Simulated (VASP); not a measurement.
# LuP (Pm-3m) in VASP: single point with PBEsol

Aim: the single point of LuP with PBEsol.

Everything below comes from runs of VASP 6.6.1. Logs are shortened: lines on timing, memory, paths and dates and some standing lists are left out, and cuts for length are marked.

## 1. The cell of the first run

It takes space group Pm-3m (No. 221, cubic). Conventional cell: a = 3.370 Å, b = 3.370 Å, c = 3.370 Å, α = 90.00°, β = 90.00°, γ = 90.00°. Within 3.8 Å of Lu (site symmetry m-3m) lie 8 P at 2.92 Å and 6 Lu at 3.37 Å. Within 3.8 Å of P (site symmetry m-3m) lie 8 Lu at 2.92 Å and 6 P at 3.37 Å.

## 2. Single point, PBEsol

File INCAR:

```
SYSTEM = LuP
PREC     = Accurate       ! precision mode
ENCUT    = 600            ! plane-wave cutoff, eV
EDIFF    = 1E-6           ! SCF threshold, eV
ISMEAR   = 0              ! smearing method
SIGMA    = 0.05           ! smearing width, eV
LREAL    = .False.        ! projectors in reciprocal space
LASPH    = .True.         ! aspherical terms in the spheres
NELM     = 120            ! most SCF steps
ALGO     = Normal         ! electronic algorithm
ISIF     = 2              ! what is computed and relaxed
LWAVE    = .False.        ! write WAVECAR
LCHARG   = .True.         ! write CHGCAR
GGA      = PS             ! functional
LELF     = .True.         ! ELF
LVHAR    = .True.       
NBANDS   = 22             ! bands
GGA_COMPAT= .False.
```

File KPOINTS:

```
regular mesh
0
Gamma
  10 10 10
  0 0 0
```

File POSCAR:

```
LuP
1.0
    3.3697850213      0.0000000000      0.0000000000
    0.0000000000      3.3697850213      0.0000000000
    0.0000000000      0.0000000000      3.3697850213
Lu P
1 1
Direct
    0.0000000000      0.0000000000      0.0000000000
    0.5000000000      0.5000000000      0.5000000000
```

Potentials or basis: VASP PAW PBE potentials, release 64 (Lu, P).

Started as:

```console
> cat potpaw_PBE.64/Lu/POTCAR potpaw_PBE.64/P/POTCAR > POTCAR
> mpirun -np 1 vasp_std > vasp.out
```

OUTCAR:

```text
SYSTEM = LuP
   PREC = Accurate
   ENCUT = 600
   EDIFF = 1E-6
   ISMEAR = 0
   LREAL = .False.
   LASPH = .True.
   NELM = 120
   ISIF = 2
   GGA = PS

 ion  position               nearest neighbor table
   1  0.000  0.000  0.000-   2 2.92   2 2.92   2 2.92   2 2.92   2 2.92   2 2.92   2 2.92   2 2.92

   2  0.500  0.500  0.500-   1 2.92   1 2.92   1 2.92   1 2.92   1 2.92   1 2.92   1 2.92   1 2.92

  LATTYP: Found a simple cubic cell.
 ALAT       =     3.3697850213

  Lattice vectors:

 A1 = (   3.3697850213,   0.0000000000,   0.0000000000)
 A2 = (   0.0000000000,   3.3697850213,   0.0000000000)
 A3 = (   0.0000000000,   0.0000000000,   3.3697850213)

Analysis of symmetry for initial positions (statically):
=====================================================================
 Subroutine PRICEL returns:
 Original cell was already a primitive cell.

 Routine SETGRP: Setting up the symmetry group for a
 simple cubic supercell.

 Subroutine GETGRP returns: Found 48 space group operations
 (whereof 48 operations were pure point group operations)
 out of a pool of 48 trial point group operations.

The static configuration has the point symmetry O_h .

Analysis of symmetry for dynamics (positions and initial velocities):
=====================================================================
 Subroutine PRICEL returns:
 Original cell was already a primitive cell.

 Routine SETGRP: Setting up the symmetry group for a
 simple cubic supercell.

 Subroutine GETGRP returns: Found 48 space group operations
 (whereof 48 operations were pure point group operations)
 out of a pool of 48 trial point group operations.

The dynamic configuration has the point symmetry O_h .

 Subroutine INISYM returns: Found 48 space group operations
 (whereof 48 operations are pure point group operations),
 and found     1 'primitive' translations

----------------------------------------------------------------------------------------

                                     Primitive cell

  volume of cell :      38.2654

  direct lattice vectors                    reciprocal lattice vectors
     3.369785021  0.000000000  0.000000000     0.296754836  0.000000000  0.000000000
     0.000000000  3.369785021  0.000000000     0.000000000  0.296754836  0.000000000
     0.000000000  0.000000000  3.369785021     0.000000000  0.000000000  0.296754836

  length of vectors
     3.369785021  3.369785021  3.369785021     0.296754836  0.296754836  0.296754836

  position of ions in fractional coordinates (direct lattice)
     0.000000000  0.000000000  0.000000000
     0.500000000  0.500000000  0.500000000

  ion indices of the primitive-cell ions
   primitive index   ion index
                 1           1
                 2           2

----------------------------------------------------------------------------------------

 KPOINTS: regular mesh

Automatic generation of k-mesh.
 Grid dimensions read from file:
 generate k-points for:   10   10   10

 Generating k-lattice:

  Cartesian coordinates                     Fractional coordinates (reciprocal lattice)
     0.029675484  0.000000000  0.000000000     0.100000000  0.000000000  0.000000000
     0.000000000  0.029675484  0.000000000     0.000000000  0.100000000  0.000000000
     0.000000000  0.000000000  0.029675484     0.000000000  0.000000000  0.100000000

  Length of vectors
     0.029675484  0.029675484  0.029675484

  Shift w.r.t. Gamma in fractional coordinates (k-lattice)
     0.000000000  0.000000000  0.000000000

 Subroutine IBZKPT returns following result:
 ===========================================

 Found     56 irreducible k-points:

 Following reciprocal coordinates:
            Coordinates               Weight
  0.000000  0.000000  0.000000      1.000000
  0.100000  0.000000  0.000000      6.000000
  0.200000  0.000000  0.000000      6.000000
  0.300000  0.000000  0.000000      6.000000
  0.400000  0.000000  0.000000      6.000000
  0.500000  0.000000  0.000000      3.000000
[... 16 lines left out ...]
  0.200000  0.100000  0.100000     24.000000
  0.300000  0.100000  0.100000     24.000000
 [... further k-points ...]
   k-points           NKPTS =     56   k-points in BZ     NKDIM =     56   number of bands    NBANDS=     22
   number of dos      NEDOS =    301   number of ions     NIONS =      2
   total plane-waves  NPLWV =  21952
   dimension x,y,z NGX =    28 NGY =   28 NGZ =   28
   dimension x,y,z NGXF=    56 NGYF=   56 NGZF=   56
   ions per type =               1   1
   NGX,Y,Z   is equivalent  to a cutoff of  13.81, 13.81, 13.81 a.u.
   NGXF,Y,Z  is equivalent  to a cutoff of  27.63, 27.63, 27.63 a.u.
 SYSTEM =  LuP
   PREC   = accura    normal or accurate (medium, high low for compatibility)
   ISTART =      0    job   : 0-new  1-cont  2-samecut
   ICHARG =      2    charge: 1-file 2-atom 10-const
   ISPIN  =      1    spin polarized calculation?
   LNONCOLLINEAR =      F non collinear calculations
   LSORBIT =      F    spin-orbit coupling
   LASPH  =      T    aspherical Exc in radial PAW
   ENCUT  =  600.0 eV  44.10 Ry    6.64 a.u.   6.73  6.73  6.73*2*pi/ulx,y,z
   NELM   =    120;   NELMIN=  2; NELMDL= -5     # of ELM steps
   EDIFF  = 0.1E-05   stopping-criterion for ELM
   LREAL  =      F    real-space projection
   EDIFFG = 0.1E-04   stopping-criterion for IOM
   NSW    =      0    number of steps for IOM
   IBRION =     -1    ionic relax: 0-MD 1-quasi-New 2-CG
   NFREE  =      0    steps in history (QN), initial steepest desc. (CG)
   ISIF   =      2    stress and relaxation
   ISYM   =      2    0-nonsym 1-usesym 2-fastsym
   POTIM  = 0.5000    time-step for ionic-motion
   TEBEG  =    0.0;   TEEND  =   0.0 temperature during run
   PSTRESS=    0.0 pullay stress
   NELECT =      30.0000    total number of electrons
   NUPDOWN=      -1.0000    fix difference up-down
   EMIN   =  10.00;   EMAX   =-10.00  energy-range for DOS
   EFERMI =   0.00;   METHOD = LEGACY
   ISMEAR =     0;   SIGMA  =   0.05  broadening in eV -4-tet -1-fermi 0-gaus
   EFERMI_NEDOS =   21; number of points for ismear=-14 and -15
   IALGO  =     38    algorithm
   IMIX   =      4    mixing-type and parameters
     AMIX     =   0.40;   BMIX     =  1.00
     AMIX_MAG =   1.60;   BMIX_MAG =  1.00
  volume/ion in A,a.u.               =      19.13       129.11
  Fermi-wavevector in a.u.,A,eV,Ry     =   1.509546  2.852629 31.003997  2.278729
  Thomas-Fermi vector in A             =   2.619854
   LORBIT       =      0    0 simple, 1 ext, 2 COOP (PROOUT), +10 PAW based schemes
   GGA     = PS    functional components
   LHFCALC =     F    Hartree Fock is set to
   AEXX    =    0.0000 exact exchange contribution
   IVDW    =     0    specifies the selected vdW correction
   LEPSILON=     F    determine dielectric tensor
   LRPA    =     F    only Hartree local field effects (RPA)
 non-spin polarized calculation
 Gauss-broadening in eV      SIGMA  =   0.05
  energy-cutoff  :      600.00
  volume of cell :       38.27
 maximum number of plane-waves:      1328
 NGX is ok and might be reduce to    28
   NGX = 13   NGY = 13   NGZ = 13

 number of electron      30.0000019 magnetization

 Free energy of the ion-electron system (eV)
  ---------------------------------------------------
  ext. energy  EPLUGINS =         0.00000000
  ---------------------------------------------------
  free energy    TOTEN  =       -12.77787280 eV

  energy without entropy =      -12.77644810  energy(sigma->0) =      -12.77716045

 E-fermi :   5.4277     XC(G=0): -11.6790

 val. band max:        5.4218385085   @ k =   0.4000   0.3000   0.0000
 cond. band min:       5.4602849477   @ k =   0.5000   0.3000   0.0000
 fundamental gap:      0.0384464392
 Fermi energy:         5.4277486299

 k-point     1 :       0.0000    0.0000    0.0000
  band No.  band energies     occupation
      1     -50.8780      2.00000
      2     -21.4201      2.00000
      3     -21.4201      2.00000
      4     -21.4201      2.00000
      5      -6.6534      2.00000
      6       0.3588      2.00000
[... 14 lines left out ...]
     21      10.0976      0.00000
     22      15.7472      0.00000

 k-point     2 :       0.1000    0.0000    0.0000
  band No.  band energies     occupation
      1     -50.8766      2.00000
      2     -21.4580      2.00000
      3     -21.4166      2.00000
      4     -21.4166      2.00000
      5      -6.5161      2.00000
      6       0.3491      2.00000
[... 14 lines left out ...]
     21      10.2501      0.00000
     22      15.0427      0.00000

 k-point     3 :       0.2000    0.0000    0.0000
  band No.  band energies     occupation
      1     -50.8730      2.00000
      2     -21.5559      2.00000
      3     -21.4077      2.00000
      4     -21.4077      2.00000
      5      -6.1247      2.00000
      6       0.3210      2.00000
[... 14 lines left out ...]
     21      10.9445      0.00000
     22      13.6536      0.00000

 k-point     4 :       0.3000    0.0000    0.0000
  band No.  band energies     occupation
      1     -50.8685      2.00000
      2     -21.6740      2.00000
      3     -21.3965      2.00000
      4     -21.3965      2.00000
      5      -5.5440      2.00000
      6       0.2345      2.00000
[... 14 lines left out ...]
     21      11.9268      0.00000
     22      12.2876      0.00000

 k-point     5 :       0.4000    0.0000    0.0000
  band No.  band energies     occupation
      1     -50.8649      2.00000
      2     -21.7674      2.00000
      3     -21.3875      2.00000
      4     -21.3875      2.00000
      5      -4.9222      2.00000
      6      -0.4588      2.00000
[... 14 lines left out ...]
     21      12.1512      0.00000
     22      12.3462      0.00000

 k-point     6 :       0.5000    0.0000    0.0000
  band No.  band energies     occupation
      1     -50.8635      2.00000
      2     -21.8026      2.00000
      3     -21.3840      2.00000
      4     -21.3840      2.00000
      5      -4.6092      2.00000
      6      -0.9335      2.00000
[... 14 lines left out ...]
     21      12.8038      0.00000
     22      12.8038      0.00000

 k-point     7 :       0.1000    0.1000    0.0000
  band No.  band energies     occupation
      1     -50.8752      2.00000
      2     -21.4575      2.00000
      3     -21.4510      2.00000
      4     -21.4132      2.00000
      5      -6.3839      2.00000
      6       0.3493      2.00000
[... 324 lines left out ...]
      6       0.2843      2.00000
[... 14 lines left out ...]
     21      12.5060      0.00000
     22      15.4017      0.00000

 k-point    21 :       0.5000    0.5000    0.0000
  band No.  band energies     occupation
      1     -50.8493      2.00000
      2     -21.7370      2.00000
      3     -21.7370      2.00000
      4     -21.3509      2.00000
      5      -4.3373      2.00000
      6       0.2874      2.00000
[... 14 lines left out ...]
     21      12.6088      0.00000
     22      16.0014      0.00000

 k-point    22 :       0.1000    0.1000    0.1000
  band No.  band energies     occupation
      1     -50.8738      2.00000
      2     -21.4569      2.00000
      3     -21.4475      2.00000
      4     -21.4475      2.00000
      5      -6.2566      2.00000
      6       0.3498      2.00000
[... 14 lines left out ...]
     21      11.8843      0.00000
     22      15.3307      0.00000

 k-point    23 :       0.2000    0.1000    0.1000
  band No.  band energies     occupation
      1     -50.8702      2.00000
      2     -21.5475      2.00000
      3     -21.4433      2.00000
      4     -21.4381      2.00000
      5      -5.8955      2.00000
      6       0.3282      2.00000
[... 14 lines left out ...]
     21      12.7593      0.00000
     22      14.2662      0.00000

 k-point    24 :       0.3000    0.1000    0.1000
  band No.  band energies     occupation
      1     -50.8658      2.00000
      2     -21.6636      2.00000
      3     -21.4313      2.00000
      4     -21.4264      2.00000
      5      -5.3675      2.00000
      6       0.2675      2.00000
[... 14 lines left out ...]
     21      12.9270      0.00000
     22      13.1546      0.00000

 [... further k-points ...]

------------------------ aborting loop because EDIFF is reached ----------------------------------------

  FORCE on cell =-STRESS in cart. coord.  units (eV):
  Direction    XX          YY          ZZ          XY          YZ          ZX
  --------------------------------------------------------------------------------------
  -------------------------------------------------------------------------------------
  Total       -0.3169878     -0.3169878     -0.3169878      0.0000000      0.0000000      0.0000000
  in kB      -13.2723118    -13.2723118    -13.2723118      0.0000000      0.0000000      0.0000000
  external PRESSURE =     -13.2723118 kB  Pullay stress =       0.0000000 kB

 VOLUME and BASIS-vectors are now :
 -----------------------------------------------------------------------------
  energy-cutoff  :      600.00
  volume of cell :       38.27
      direct lattice vectors                 reciprocal lattice vectors
     3.369785021  0.000000000  0.000000000     0.296754836  0.000000000  0.000000000
     0.000000000  3.369785021  0.000000000     0.000000000  0.296754836  0.000000000
     0.000000000  0.000000000  3.369785021     0.000000000  0.000000000  0.296754836

 POSITION                                       TOTAL-FORCE (eV/Angst)
 -----------------------------------------------------------------------------------
      0.00000      0.00000      0.00000         0.000000      0.000000      0.000000
      1.68489      1.68489      1.68489         0.000000      0.000000      0.000000
 -----------------------------------------------------------------------------------
    total drift:                               -0.000000     -0.000000     -0.000000

  FREE ENERGIE OF THE ION-ELECTRON SYSTEM (eV)
  ---------------------------------------------------
  free  energy   TOTEN  =       -12.7778728031 eV

  energy  without entropy=      -12.7764481038  energy(sigma->0) =      -12.77716045
```

It took 70 s on 1 thread of Intel Xeon (Emerald Rapids), shared host; peak memory 0.21 GiB.

Results:

```
Free energy            : -12.7779 eV
Pressure               : -1.3 GPa
Band gap on the k mesh : zero (bands 15 and 16 overlap by 0.47 eV)
```

Caveat: semilocal functionals underestimate gaps, and a narrow one can read as zero; the PAW data sets were made with another functional, which shifts forces and pressure a little; spin-orbit coupling is left out, which moves the levels of the heavy elements.

The gap in the log of VASP goes by the Fermi energy; the results here count the filled bands.